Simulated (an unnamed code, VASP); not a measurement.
## Al (Al wire along [100], 5 atoms a period): VASP beside the unnamed code

One calculation is typed for both programs; each brings its own data sets. How far apart do they land? Of the first pair: The structure shown is the start of the unnamed-code relaxation below; VASP solves that cell, so the two are compared at the walk's first step.

Method: plane waves, with VASP 6.6.1 beside it; PBE, in the unnamed code.

### Step 1. Set-up

The cell holds 5 atoms: 5 Al. Its edges and angles: a = 10.840 Å, b = 10.840 Å, c = 4.040 Å, α = 90.0°, β = 90.0°, γ = 90.0°. Vacuum lies along a and b. The structure's axis is c.

### Step 2. The unnamed code: relaxation, PBE

The unnamed code runs on its default PAW (the set named soft_2) files.

The two programs are compared at the cell with which this relaxation starts, whose forces are those of its first step.

Input file input.yaml:

```yaml
crystal:
  lattice:
    - [10.84, 0.0, 0.0]
    - [0.0, 10.84, 0.0]
    - [0.0, 0.0, 4.04]
  atoms:
    - { symbol: Al, position: [0.5, 0.5, 0.0] }
    - { symbol: Al, position: [0.313653137, 0.5, 0.5] }
    - { symbol: Al, position: [0.5, 0.313653137, 0.5] }
    - { symbol: Al, position: [0.5, 0.686346863, 0.5] }
    - { symbol: Al, position: [0.686346863, 0.5, 0.5] }
kpoints:
  mp_grid: { grid: [1, 1, 20] }
scf:
  occupations: { method: fermi_dirac, width: 0.05 }
hamiltonian:
  xc: pbe
relax:
  cell: { fix: [a, b, alpha, beta, gamma] }
  max_steps: 60
```

Launch:

```bash
$ dft run input.yaml --threads 8 --pin off --max-ram 16384MiB --backend cpu --events-out ev --progress --plain --runs-dir out
```

Numbers of over 12 decimals in the logs are rounded to 6 here.

Log:

```text
Engine: dft, aarch64-unknown-linux-gnu
Pseudopotentials: kind: paw
Pseudopotential: Al, paw, valence charge 3, recommended cutoff 420 eV (normal), Al.paw
Functional definition: PBE
  parameter kappa = 0.804
  parameter beta = 0.066725
  exchange = pbe_x(kappa = kappa, mu = beta*pi^2/3)
  correlation = pbe_c(beta = beta)
Crystal: 5 atoms, lattice volume = 474.723 Å³
Basis set: ecut = 420 eV, 9341 PW (Γ), exchange–correlation on 150×150×60 points (8 copies of the dense FFT grid, shifted against one another)
Bands: 13, of which v1, the nominal top of the filled ones, is band 8 counted from 1 (7 counted from 0)
Symmetry: 16 space group operations
Space group: P4/mmm (ITA 123), of the structure as read, at distance tolerance 7.8e-5 Å
k-points: 11 of 20
Non-local potential: Al, projectors of the file, l = 0: 2, l = 1: 2, l = 2: 1
PAW form: soft (Blöchl's): semilocal exchange-correlation on the pseudo side does not see the compensation charge
PAW one-centre angular grid: Al, 110 points (default); XC on 64 Gauss nodes
Initial density: superposition of atomic densities (neutral atoms: chi_scale 0, normalization atom), corrected by the library's trained network
Initial wavefunctions: pseudopotential atomic-orbital guess
Functional: x = pbe(κ = 0.804, μ = 0.219515), c = pbe(β = 0.066725)
SCF iter   1: F=—  HF=-2682.153807 eV  |F-HF|=—  |Δ(HF+E_count)|=         —  Δρ=1.15e-3  dr2=2.09e-2  ethr=1.77e-3  ⟨swp⟩=9.2  Hψ=1141  notcnv=0
preconditioner: auto → LDOS  [metal: Δε(μ)=0.125 eV  Ē_g=4.708 eV  σ=0.050 eV  W_gap=0.43  n_scr=20 (ndim 8)  ℏωp=6.6 eV  f_vac=0.449  D(μ)=3.41/eV (n_scr^D=8)  β→1.0]
SCF iter   2: F=—  HF=-2682.160766 eV  |F-HF|=—  |Δ(HF+E_count)|=   6.96e-3  Δρ=6.21e-4  dr2=8.51e-3  ethr=1.40e-4  ⟨swp⟩=2.7  Hψ=385  notcnv=0
SCF iter   3: F=—  HF=-2682.159405 eV  |F-HF|=—  |Δ(HF+E_count)|=   1.36e-3  Δρ=1.20e-4  dr2=1.62e-4  ethr=5.68e-5  ⟨swp⟩=2.0  Hψ=232  notcnv=0
SCF iter   4: F=—  HF=-2682.159641 eV  |F-HF|=—  |Δ(HF+E_count)|=   2.36e-4  Δρ=2.38e-5  dr2=5.57e-6  ethr=1.08e-6  ⟨swp⟩=2.1  Hψ=229  notcnv=0
SCF iter   5: F=—  HF=-2682.159443 eV  |F-HF|=—  |Δ(HF+E_count)|=   1.98e-4  Δρ=4.71e-6  dr2=2.37e-7  ethr=3.71e-8  ⟨swp⟩=2.1  Hψ=227  notcnv=0
SCF iter   6: F=-2682.159443 eV  HF=-2682.159443 eV  |F-HF|=2.75e-9  |Δ(HF+E_count)|=   1.05e-7  Δρ=8.54e-7  dr2=7.60e-9  ethr=6.67e-10  ⟨swp⟩=5.0  Hψ=518  notcnv=0
SCF 1 converged in 6 iterations: F = -2682.159443 eV  dr2 = 7.60e-9
  greatest PAW one-centre occupation: 0.535 electrons in one spin orbital (limit 2), on the Al atom at site 4 (counted from 0), in its partial waves of l = 0
relax step   1: F+E_penalty+E_count = -2682.15944263 eV  Δ(F+E_penalty+E_count) = +0.000e0 eV  max|allowed force component| = 7.133e-1 eV/Å  Δτ_max = 0.0000 Å  P = -1.146 GPa  Ω = 474.723 Å³  fix = [a, b, alpha, beta, gamma]  reactions: a -1.135, b -1.135 GPa  (6 SCF iters, dr2 threshold 1.00e-7 eV, accepted)
[...]
relax step   5: F+E_penalty+E_count = -2682.40991653 eV  Δ(F+E_penalty+E_count) = -3.770e-3 eV  max|allowed force component| = 1.120e-2 eV/Å  Δτ_max = 0.0118 Å  P = -0.099 GPa  Ω = 441.591 Å³  energy of the carried Pulay correction = +1.810e-3 eV  fix = [a, b, alpha, beta, gamma]  reactions: a -0.132, b -0.132 GPa  (6 SCF iters, dr2 threshold 2.22e-8 eV, accepted)
[...]
relax step   6: F+E_penalty+E_count = -2682.40884441 eV  Δ(F+E_penalty+E_count) = +1.072e-3 eV  max|allowed force component| = 3.395e-2 eV/Å  Δτ_max = 0.0098 Å  P = -0.092 GPa  Ω = 437.104 Å³  energy of the carried Pulay correction = +2.065e-3 eV  fix = [a, b, alpha, beta, gamma]  (6 SCF iters, dr2 threshold 7.83e-9 eV, rejected (line search))
[...]
relax step   7: F+E_penalty+E_count = -2682.41017868 eV  Δ(F+E_penalty+E_count) = -2.621e-4 eV  max|allowed force component| = 2.476e-3 eV/Å  Δτ_max = 0.0023 Å  P = -0.100 GPa  Ω = 440.609 Å³  energy of the carried Pulay correction = +1.865e-3 eV  fix = [a, b, alpha, beta, gamma]  reactions: a -0.145, b -0.145 GPa  (7 SCF iters, accepted)
[...]
relax step   8: F+E_penalty+E_count = -2682.40916460 eV  Δ(F+E_penalty+E_count) = +1.014e-3 eV  max|allowed force component| = 2.440e-3 eV/Å  Δτ_max = 0.0000 Å  P = -0.105 GPa  Ω = 440.609 Å³  fix = [a, b, alpha, beta, gamma]  reactions: a -0.148, b -0.148 GPa  stress off target by 1.90e-2 GPa on what of the cell is left free  SCF on the basis re-selected at this cell (its energy is not comparable with the rows above)  (4 SCF iters)
basis re-selected at this cell: Δ(F+E_penalty+E_count) = +1.014e-3 eV, ΔP = -0.004 GPa vs the last step (what re-selecting the basis moved, of the pressure what is left beyond the Pulay correction that the steps carried, after the strain that the cell walked since its last selection, with what the two solves' SCF thresholds leave and, on support functions, any second-order correction that the steps lacked; it is no measure of the basis error at this ecutwfc). The dense FFT grid was sized anew with the basis: this SCF ran on 75×75×27 points, the steps before it on 75×75×30, so part of this shift can come from that change (see relax.cell in the input reference). [rest of the remark cut]
SCF converged after 4 iterations
Free energy (F): -2682.409165 eV
Harris-Foulkes:  -2682.409165 eV  (|F-HF|=5.91e-12)
Internal energy: -2682.390365 eV  (E = F + TS)
E sigma→0 (E₀):  -2682.399765 eV
Entropy (-TS):   -0.018800 eV (-3.760 meV/atom)
Fermi energy:    -1.946985 eV
--- Per-component energies (eV) ---
  E_band       = -77.038536
  E_kinetic    = 96.921117
  E_local      = -714.166702  (includes V_loc(G=0)·N_el)
  E_nonlocal   = 56.351196
  E_hartree    = 316.151414
  E_xc         = -188.049471
  E_vxc        = -130.165920  (∫ρ·V_xc dr)
  E_paw        = -2336.478082  (= ΣΔE_a)
  E_vpaw       = -18.280930  (= ΣTr[D̂ρ^β])
  E_aug_tail   = -0.000010  (compensation charges beyond the density's cutoff)
  E_ewald      = 86.880173
  E_smearing   = -0.018800  (= −TS)
  E_closure    = 0.000000  (closes the sum)
  Σ components = -2682.409165   (vs F -2682.409165, Δ=0.00e0)
--- Forces (eV/Å), atoms counted from 1 ---
  atom   1  Al    -0.00000000    -0.00000000     0.00000000
  atom   2  Al    -0.00244044     0.00000000     0.00000000
  atom   3  Al    -0.00000000    -0.00244044     0.00000000
  atom   4  Al    -0.00000000     0.00244044     0.00000000
  atom   5  Al     0.00244044     0.00000000     0.00000000
  max |Σ_I F_I| component: 4.34e-19 eV/Å
--- Stress (GPa, compression-positive) ---
       -0.147608       0.000000       0.000000
        0.000000      -0.147608       0.000000
        0.000000       0.000000      -0.018986
  P = ⅓ Tr σ = -0.1047 GPa (-1.047 kbar)
--- Relaxed structure (7 steps of the walk, 6 accepted, 1 SCFs on fresh bases) ---
  F+E_penalty+E_count = -2682.40916460 eV   max|allowed force component| = 2.440e-3 eV/Å   (the final SCF, on the basis selected at the relaxed cell)
  cell:  # Å, volume = 440.6088 Å³
    - [10.84, 0.0, 0.0]
    - [0.0, 10.84, 0.0]
    - [0.0, 0.0, 3.749684]
  atoms:
    - { symbol: Al, position: [0.5, 0.5, 0.0] }
    - { symbol: Al, position: [0.320363, 0.5, 0.5] }
    - { symbol: Al, position: [0.5, 0.320363, 0.5] }
    - { symbol: Al, position: [0.5, 0.679637, 0.5] }
    - { symbol: Al, position: [0.679637, 0.5, 0.5] }
```

The job ended after 7.4 s (8 threads of Arm Neoverse V2, shared host).

The column dr2 measures how far the density is from self-consistency, as an energy; F and HF (Harris–Foulkes) agree once it is small.

### Step 3. VASP: single point, PBE, start cell, pair 1

The same cell, functional, mesh and smearing now go to VASP, with its own data sets.

Lines of VASP's logs that name or quote its potential files are left out.

Input file INCAR:

```
SYSTEM = Al
PREC = Accurate
ENCUT = 400
EDIFF = 1E-06
NELM = 120
ISMEAR = -1
SIGMA = 0.05
LREAL = .FALSE.
ALGO = Normal
GGA = PE
NBANDS = 13
LORBIT = 11
LWAVE = .FALSE.
LCHARG = .FALSE.
ISIF = 2
LASPH = .TRUE.
GGA_COMPAT = .FALSE.
KPAR = 2
```

Input file POSCAR:

```
Al
1.0
   10.8400000000      0.0000000000      0.0000000000
    0.0000000000     10.8400000000      0.0000000000
    0.0000000000      0.0000000000      4.0400000000
Al
5
Direct
    0.5000000000      0.5000000000      0.0000000000
    0.3136531365      0.5000000000      0.5000000000
    0.5000000000      0.3136531365      0.5000000000
    0.5000000000      0.6863468635      0.5000000000
    0.6863468635      0.5000000000      0.5000000000
```

Input file KPOINTS:

```
Automatic mesh
0
Gamma
1 1 20
0 0 0
```

Potentials, in the order of the species: Al (PBE family, release 64).

Launch:

```bash
$ mpirun -np 2 vasp_std
```

Log:

```text
[banner, memory and clock lines left out]
running    2 mpi-ranks, on    1 nodes
 distrk:  each k-point on    1 cores,    2 groups
 distr:  one band on    1 cores,    1 groups

 POSCAR found type information on POSCAR Al
 POSCAR found :  1 types and       5 ions
 LDA part: xc-table for (Slater+PW92), standard interpolation
 POSCAR, INCAR and KPOINTS ok, starting setup
 FFT: planning ... GRIDC
 FFT: planning ... GRID_SOFT
 FFT: planning ... GRID
 WAVECAR not read
 entering main loop
       N       E                     dE             d eps       ncg     rms          rms(c)
DAV:   1     0.328037028529E+02    0.32804E+02   -0.31709E+03   286   0.568E+02
DAV:   2    -0.115674360559E+02   -0.44371E+02   -0.41394E+02   401   0.890E+01
DAV:   3    -0.143917365856E+02   -0.28243E+01   -0.27714E+01   369   0.242E+01
DAV:   4    -0.144906107400E+02   -0.98874E-01   -0.98805E-01   436   0.585E+00
DAV:   5    -0.144923400220E+02   -0.17293E-02   -0.17293E-02   491   0.893E-01    0.290E+00
DAV:   6    -0.135250647779E+02    0.96728E+00   -0.18671E+00   296   0.500E+00    0.129E+00
DAV:   7    -0.133878793223E+02    0.13719E+00   -0.84951E-01   346   0.346E+00    0.550E-01
DAV:   8    -0.133821664835E+02    0.57128E-02   -0.13539E-01   311   0.175E+00    0.346E-01
DAV:   9    -0.133691304746E+02    0.13036E-01   -0.39885E-02   306   0.824E-01    0.188E-01
DAV:  10    -0.133672383780E+02    0.18921E-02   -0.10491E-02   331   0.445E-01    0.813E-02
DAV:  11    -0.133694645631E+02   -0.22262E-02   -0.39229E-03   286   0.319E-01    0.847E-02
DAV:  12    -0.133714928505E+02   -0.20283E-02   -0.25138E-03   286   0.260E-01    0.223E-02
DAV:  13    -0.133721781686E+02   -0.68532E-03   -0.27289E-04   330   0.102E-01    0.193E-02
DAV:  14    -0.133731278189E+02   -0.94965E-03   -0.18561E-04   291   0.745E-02    0.914E-03
DAV:  15    -0.133732473559E+02   -0.11954E-03   -0.20569E-05   316   0.295E-02    0.338E-03
DAV:  16    -0.133732704960E+02   -0.23140E-04   -0.68063E-06   321   0.169E-02    0.330E-03
DAV:  17    -0.133732700965E+02    0.39949E-06   -0.80919E-07   248   0.561E-03
   1 F= -.13373270E+02 E0= -.13359407E+02  d E =-.277252E-01
```

(Part 1 of 2 ends here.)

[Lines on the potential files, build, host, timing and source positions are cut from VASP's logs without a mark.]

[Logs are printed without paths, hosts, clocks, repeated set-up lines and the standing remarks that a program may print on its own settings, such as how far it seeks lower states.]

[Hosts, paths, dates, database ids (printed as entryN), source tags and the programs' standing remarks are cut or masked in the printed files.]

[VASP runs that did not converge can be left out without a line of their own.]
